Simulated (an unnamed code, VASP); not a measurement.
**Cross-check of InGaP2 between VASP and the unnamed code**

Wanted: the spread between two codes on one cell, functional and k mesh. Of the first pair: The structure shown is the start of the unnamed-code relaxation below; VASP solves that cell, so the two are compared at the walk's first step.

Main program and level: unnamed code; plane waves, with VASP 6.6.1 beside it; LDA.

### 1. The starting structure

The cell holds 16 atoms: 4 Ga, 8 P and 4 In. Its edges and angles: a = 3.999 Å, b = 3.999 Å, c = 22.623 Å, α = 90.0°, β = 90.0°, γ = 90.0°. It derives from GaP and InP. As first built, before any earlier steps moved the atoms or strained the cell (in the runner's words): kind superlattice; a GaP; b InP; planes_each 8; in_plane_lattice_ang 5.6558; series ['offset GaP InP', 5.6558, 'in-plane lattice (Å)']. The structure's axis is c.

### 2. The unnamed code: relaxation, LDA

The unnamed code runs on its PAW soft_1 files.

The two programs are compared at the cell with which this relaxation starts, whose forces are those of its first step.

File input.yaml:

```yaml
crystal:
  lattice:
    - [3.9992191777, 0.0, 0.0]
    - [0.0, 3.9992191777, 0.0]
    - [0.0, 0.0, 22.623]
  atoms:
    - { symbol: Ga, position: [0.0, 0.0, 0.0] }
    - { symbol: P, position: [0.5, 0.0, 0.0577368718] }
    - { symbol: Ga, position: [0.5, 0.5, 0.1154737435] }
    - { symbol: P, position: [0.0, 0.5, 0.1732106153] }
    - { symbol: Ga, position: [0.0, 0.0, 0.2309474871] }
    - { symbol: P, position: [0.5, 0.0, 0.2886843588] }
    - { symbol: Ga, position: [0.5, 0.5, 0.3464212306] }
    - { symbol: P, position: [0.0, 0.5, 0.4041581024] }
    - { symbol: In, position: [0.0, 0.0, 0.4618949741] }
    - { symbol: P, position: [0.5, 0.0, 0.5291581024] }
    - { symbol: In, position: [0.5, 0.5, 0.5964212306] }
    - { symbol: P, position: [0.0, 0.5, 0.6636843588] }
    - { symbol: In, position: [0.0, 0.0, 0.7309474871] }
    - { symbol: P, position: [0.5, 0.0, 0.7982106153] }
    - { symbol: In, position: [0.5, 0.5, 0.8654737435] }
    - { symbol: P, position: [0.0, 0.5, 0.9327368718] }
kpoints:
  mp_grid: { grid: [6, 6, 1] }
scf:
  occupations: { method: fermi_dirac, width: 0.02 }
  n_extra_bands: 16
hamiltonian:
  xc: lda
  pseudopotentials: { kind: paw, paw: { folder: soft_1 }, xc_functional: pbe }
output:
  forces: true
relax:
  f_tol: 0.03
  max_steps: 40
  cell: { fix: [a, b, angles] }
```

Launch:

```sh
dft run input.yaml --threads 4 --pin off --max-ram 11264MiB --backend cpu --events-out ev --progress --plain --runs-dir out
```

Numbers of over 12 decimals in the logs are rounded to 6 here.

The log of the run:

```text
scf.n_extra_bands = 16 over 72 filled bands (N_el = 144.0): the run solves 88 bands
Engine: dft, x86_64-unknown-linux-gnu
Pseudopotentials: kind: paw
Pseudopotential: Ga, paw, valence charge 13, recommended cutoff 420 eV (normal), soft_1/Ga.paw
Pseudopotential: P, paw, valence charge 5, recommended cutoff 420 eV (normal), soft_1/P.paw
Pseudopotential: In, paw, valence charge 13, recommended cutoff 420 eV (normal), soft_1/In.paw
Functional definition: SPW92
  exchange = slater_x
  correlation = pw_c
Crystal: 16 atoms, lattice volume = 361.827 Å³
Basis set: ecut = 420 eV, 7091 PW (Γ)
Bands: 88, of which v1, the nominal top of the filled ones, is band 72 counted from 1 (71 counted from 0)
Symmetry: 4 space group operations
Space group: Pmm2 (ITA 25), of the structure as read, at distance tolerance 7.1e-5 Å
k-points: 16 of 36
Non-local potential: Ga, projectors of the file, l = 0: 2, l = 1: 2, l = 2: 3, l = 3: 1
Non-local potential: P, projectors of the file, l = 0: 2, l = 1: 2, l = 2: 1
Non-local potential: In, projectors of the file, l = 0: 2, l = 1: 2, l = 2: 2, l = 3: 1
PAW form: soft (Blöchl's): semilocal exchange-correlation on the pseudo side does not see the compensation charge
PAW frozen core: Ga, regenerated for the run's functional, and the local potential with it (the file was generated under x = pbe(κ = 0.804, μ = 0.219515), c = pbe(β = 0.066725))
PAW frozen core: P, regenerated for the run's functional, and the local potential with it (the file was generated under x = pbe(κ = 0.804, μ = 0.219515), c = pbe(β = 0.066725))
PAW frozen core: In, regenerated for the run's functional, and the local potential with it (the file was generated under x = pbe(κ = 0.804, μ = 0.219515), c = pbe(β = 0.066725))
PAW one-centre angular grid: Ga, 590 points (default); XC on 64 Gauss nodes
PAW one-centre angular grid: P, 110 points (default); XC on 64 Gauss nodes
PAW one-centre angular grid: In, 590 points (default); XC on 64 Gauss nodes
Initial density: superposition of atomic densities (chi_scale 0.1, normalization cell, long waves kept (reshape's long-wave potential 0.73 eV rms))
Initial wavefunctions: pseudopotential atomic-orbital guess
Functional: x = slater, c = lda
SCF iter   1: F=—  HF=-42470.862842 eV  |F-HF|=—  |Δ(HF+E_count)|=         —  Δρ=3.76e-2  dr2=9.40e0  ethr=3.10e-3  ⟨swp⟩=8.5  Hψ=6199  notcnv=0  defer=28
preconditioner: auto → Resta (q_TF=auto, 2.340 Å⁻¹)  ε∞=4.1  [insulator: Δε(μ)=0.671 eV  Ē_g=13.255 eV  σ=0.020 eV  W_gap=1.00  n_scr=88 (ndim 8)  ℏωp=23.4 eV  f_vac=0.000  D(μ)=0.00/eV (n_scr^D=0)  ε∞_Penn≈4.1]
SCF iter   2: F=—  HF=-42469.231254 eV  |F-HF|=—  |Δ(HF+E_count)|=    1.63e0  Δρ=2.21e-2  dr2=2.52e0  ethr=3.10e-3  ⟨swp⟩=2.6  Hψ=2120  notcnv=0  defer=140
SCF iter   3: F=—  HF=-42468.734687 eV  |F-HF|=—  |Δ(HF+E_count)|=   4.97e-1  Δρ=4.61e-3  dr2=7.01e-2  ethr=1.75e-3  ⟨swp⟩=3.8  Hψ=2995  notcnv=0  defer=136
SCF iter   4: F=—  HF=-42468.682565 eV  |F-HF|=—  |Δ(HF+E_count)|=   5.21e-2  Δρ=2.18e-3  dr2=2.10e-2  ethr=4.87e-5  ⟨swp⟩=3.7  Hψ=2913  notcnv=0  defer=136
SCF iter   5: F=—  HF=-42468.676683 eV  |F-HF|=—  |Δ(HF+E_count)|=   5.88e-3  Δρ=6.54e-4  dr2=2.59e-3  ethr=1.46e-5  ⟨swp⟩=2.0  Hψ=2544  notcnv=0  defer=136
SCF iter   6: F=—  HF=-42468.676861 eV  |F-HF|=—  |Δ(HF+E_count)|=   1.77e-4  Δρ=2.37e-4  dr2=2.56e-4  ethr=1.80e-6  ⟨swp⟩=2.1  Hψ=2082  notcnv=0  defer=136
SCF iter   7: F=—  HF=-42468.676937 eV  |F-HF|=—  |Δ(HF+E_count)|=   7.65e-5  Δρ=3.98e-5  dr2=5.67e-6  ethr=1.78e-7  ⟨swp⟩=2.0  Hψ=2421  notcnv=0  defer=136
SCF iter   8: F=—  HF=-42468.677038 eV  |F-HF|=—  |Δ(HF+E_count)|=   1.01e-4  Δρ=2.31e-5  dr2=1.24e-6  ethr=3.94e-9  ⟨swp⟩=2.1  Hψ=2474  notcnv=0  defer=136
SCF iter   9: F=—  HF=-42468.677037 eV  |F-HF|=—  |Δ(HF+E_count)|=   1.05e-6  Δρ=6.38e-6  dr2=1.41e-7  ethr=8.60e-10  ⟨swp⟩=2.0  Hψ=2425  notcnv=0  defer=136
SCF iter  10: F=-42468.677037 eV  HF=-42468.677037 eV  |F-HF|=2.28e-9  |Δ(HF+E_count)|=   8.67e-8  Δρ=1.41e-6  dr2=1.11e-8  ethr=6.94e-11  ⟨swp⟩=4.5  Hψ=4706  notcnv=0
SCF 1 converged in 10 iterations: F = -42468.677037 eV  dr2 = 1.11e-8
  greatest PAW one-centre occupation: 0.995 electrons in one spin orbital (limit 2), on the Ga atom at site 0 (counted from 0), in its partial waves of l = 2
relax step   1: F+E_penalty+E_count = -42468.67703717 eV  Δ(F+E_penalty+E_count) = +0.000e0 eV  max|allowed force component| = 1.577e0 eV/Å  Δτ_max = 0.0000 Å  P = -1.465 GPa  Ω = 361.827 Å³  fix = [a, b, alpha, beta, gamma]  reactions: a -1.891, b -1.016 GPa  (10 SCF iters, dr2 threshold 1.00e-7 eV, accepted)
[...]
relax step   2: F+E_penalty+E_count = -42469.03338450 eV  Δ(F+E_penalty+E_count) = -3.563e-1 eV  max|allowed force component| = 2.278e-1 eV/Å  Δτ_max = 0.1419 Å  P = -0.594 GPa  Ω = 355.888 Å³  energy of the carried Pulay correction = +6.740e-4 eV  fix = [a, b, alpha, beta, gamma]  reactions: a -1.069, b -0.960 GPa  (7 SCF iters, dr2 threshold 1.60e-6 eV, accepted)
[...]
relax step   3: F+E_penalty+E_count = -42469.04524443 eV  Δ(F+E_penalty+E_count) = -1.186e-2 eV  max|allowed force component| = 9.316e-3 eV/Å  Δτ_max = 0.0378 Å  P = -0.786 GPa  Ω = 356.720 Å³  energy of the carried Pulay correction = +5.790e-4 eV  fix = [a, b, alpha, beta, gamma]  reactions: a -1.171, b -1.164 GPa  (6 SCF iters, dr2 threshold 1.60e-6 eV, accepted)
[...]
relax step   4: F+E_penalty+E_count = -42469.04468721 eV  Δ(F+E_penalty+E_count) = +5.572e-4 eV  max|allowed force component| = 9.369e-3 eV/Å  Δτ_max = 0.0000 Å  P = -0.787 GPa  Ω = 356.720 Å³  fix = [a, b, alpha, beta, gamma]  reactions: a -1.172, b -1.165 GPa  stress off target by 2.32e-2 GPa on what of the cell is left free  SCF on the basis re-selected at this cell (its energy is not comparable with the rows above)  (6 SCF iters)
basis re-selected at this cell: Δ(F+E_penalty+E_count) = +5.572e-4 eV, ΔP = -0.001 GPa vs the last step (what re-selecting the basis moved, of the pressure what is left beyond the Pulay correction that the steps carried, after the strain that the cell walked since its last selection, with what the two solves' SCF thresholds leave and, on support functions, any second-order correction that the steps lacked; it is no measure of the basis error at this ecutwfc). The dense FFT grid was sized anew with the basis: this SCF ran on 27×27×150 points, the steps before it on 27×27×160, so part of this shift can come from that change (see relax.cell in the input reference). [rest of the remark cut]
SCF converged after 6 iterations
Free energy (F): -42469.044687 eV
Harris-Foulkes:  -42469.044687 eV  (|F-HF|=7.28e-12)
Internal energy: -42469.044687 eV  (E = F + TS)
E sigma→0 (E₀):  -42469.044687 eV
Fermi energy:    7.557124 eV
--- Per-component energies (eV) ---
  E_band       = -456.893694
  E_kinetic    = 1882.487709
  E_local      = -12652.896234  (includes V_loc(G=0)·N_el)
  E_nonlocal   = 1225.834770
  E_hartree    = 6496.910923
  E_xc         = -1398.616383
  E_vxc        = -1079.246819  (∫ρ·V_xc dr)
  E_paw        = -28177.233954  (= ΣΔE_a)
  E_vpaw       = -2826.894498  (= ΣTr[D̂ρ^β])
  E_aug_tail   = -0.000548  (compensation charges beyond the density's cutoff)
  E_ewald      = -9854.521848
  E_core_change = 8.990877  (= ΣΔE_core)
  E_smearing   = -0.000000  (= −TS)
  E_closure    = 0.000000  (closes the sum)
  Σ components = -42469.044687   (vs F -42469.044687, Δ=0.00e0)
--- Forces (eV/Å), atoms counted from 1 ---
  atom   1  Ga     0.00000000    -0.00000000    -0.00347077
  atom   2  P     -0.00000000     0.00000000     0.00789782
  atom   3  Ga    -0.00000000     0.00000000     0.00563265
  atom   4  P      0.00000000    -0.00000000    -0.00223163
  atom   5  Ga    -0.00000000     0.00000000     0.00208990
  atom   6  P     -0.00000000     0.00000000     0.00061477
  atom   7  Ga    -0.00000000     0.00000000     0.00341113
  atom   8  P      0.00000000    -0.00000000    -0.00679551
  atom   9  In    -0.00000000     0.00000000     0.00394109
  atom  10  P     -0.00000000     0.00000000     0.00280184
  atom  11  In    -0.00000000     0.00000000     0.00936815
  atom  12  P      0.00000000    -0.00000000    -0.00847420
  atom  13  In     0.00000000    -0.00000000    -0.00888108
  atom  14  P      0.00000000    -0.00000000    -0.00163909
  atom  15  In     0.00000000    -0.00000000    -0.00326776
  atom  16  P      0.00000000    -0.00000000    -0.00100739
  max |Σ_I F_I| component: 1.01e-5 eV/Å
--- Stress (GPa, compression-positive) ---
       -1.172182       0.000000       0.000000
        0.000000      -1.165011      -0.000000
        0.000000      -0.000000      -0.023215
  P = ⅓ Tr σ = -0.7868 GPa (-7.868 kbar)
--- Relaxed structure (3 steps of the walk, 3 accepted, 1 SCFs on fresh bases) ---
  F+E_penalty+E_count = -42469.04468721 eV   max|allowed force component| = 9.369e-3 eV/Å   (the final SCF, on the basis selected at the relaxed cell)
  cell:  # Å, volume = 356.7197 Å³
    - [3.9992191777, 0, 0]
    - [0, 3.9992191777, 0]
    - [0, 0, 22.303688]
  atoms:
    - { symbol: Ga, position: [-4.22934167698644e-18, 0, -0.00448948] }
    - { symbol: P, position: [0.500000, 0, 0.053134] }
    - { symbol: Ga, position: [0.500000, 0.500000, 0.110724] }
    - { symbol: P, position: [-4.5553745940605555e-18, 0.500000, 0.168375] }
    - { symbol: Ga, position: [-4.6573281157399634e-18, 0, 0.226004] }
    - { symbol: P, position: [0.500000, 0, 0.283624] }
    - { symbol: Ga, position: [0.500000, 0.500000, 0.341331] }
    - { symbol: P, position: [-5.360776921026144e-18, 0.500000, 0.398468] }
    - { symbol: In, position: [4.167909720841621e-18, 0, 0.466319] }
    - { symbol: P, position: [0.500000, 0, 0.533657] }
    - { symbol: In, position: [0.500000, 0.500000, 0.601069] }
    - { symbol: P, position: [4.581781208119947e-18, 0.500000, 0.668548] }
    - { symbol: In, position: [4.727889531727084e-18, 0, 0.735966] }
    - { symbol: P, position: [0.500000, 0, 0.803337] }
    - { symbol: In, position: [0.500000, 0.500000, 0.870635] }
    - { symbol: P, position: [5.390560560871884e-18, 0.500000, 0.938459] }
```

Run time: 46 s. Hardware: 4 threads of AMD EPYC 7R13 (Zen 3), shared host; peak memory 1.2 GiB.

[end of part 1 of 2]

[Lines on the potential files, build, host, timing and source positions are cut from VASP's logs without a mark.]

[Logs are printed without paths, hosts, clocks, repeated set-up lines and the standing remarks that a program may print on its own settings, such as how far it seeks lower states.]

[Hosts, paths, dates, database ids (printed as entryN), source tags and the programs' standing remarks are cut or masked in the printed files.]

[VASP runs that did not converge can be left out without a line of their own.]
